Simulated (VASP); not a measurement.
Data:

```cif
data_AsIn
_chemical_formula_sum 'In1 As1'
_space_group_name_H-M_alt 'P 1'
_space_group_IT_number 1
_cell_length_a 4.31873
_cell_length_b 4.31873
_cell_length_c 4.31873
_cell_angle_alpha 60.000
_cell_angle_beta 60.000
_cell_angle_gamma 60.000
loop_
_space_group_symop_operation_xyz
  'x, y, z'
loop_
_atom_site_label
_atom_site_type_symbol
_atom_site_fract_x
_atom_site_fract_y
_atom_site_fract_z
_atom_site_occupancy
In1 In 0.00000 0.00000 0.00000 1
As1 As 0.25000 0.25000 0.25000 1
```

These are r2SCAN meta-GGA, VASP's PBE PAW potentials (set 64) (plane waves; VASP) values and carry that method's errors. Run with 480 eV cut-off, 8×8×8 Γ-centred mesh, Gaussian smearing of 0.050 eV, potentials In_d As.

Each relaxation starts from this cell and keeps its zinc blende structure; other phases were not tried. Real InAs turns into denser, metallic phases well below 20 GPa, so the compressed cell is a hypothetical one.

The cell is relaxed at 20 GPa. What happens?

The volume per atom goes from 28.48 to 23.05 Å³ (-19.1 %), and the primitive cell's edge shrinks from 4.319 to 4.025 Å at unchanged angles. The conventional cubic cell then has a = 5.692 Å, b = 5.692 Å, c = 5.692 Å, α = 90.00°, β = 90.00°, γ = 90.00°, space group F-43m. The gap on the mesh goes from 0.08 to 1.25 eV.

Failed runs are left out, and for metals the shear rows, which the mesh's noise covers.

The compound is InAs in the zinc blende structure.
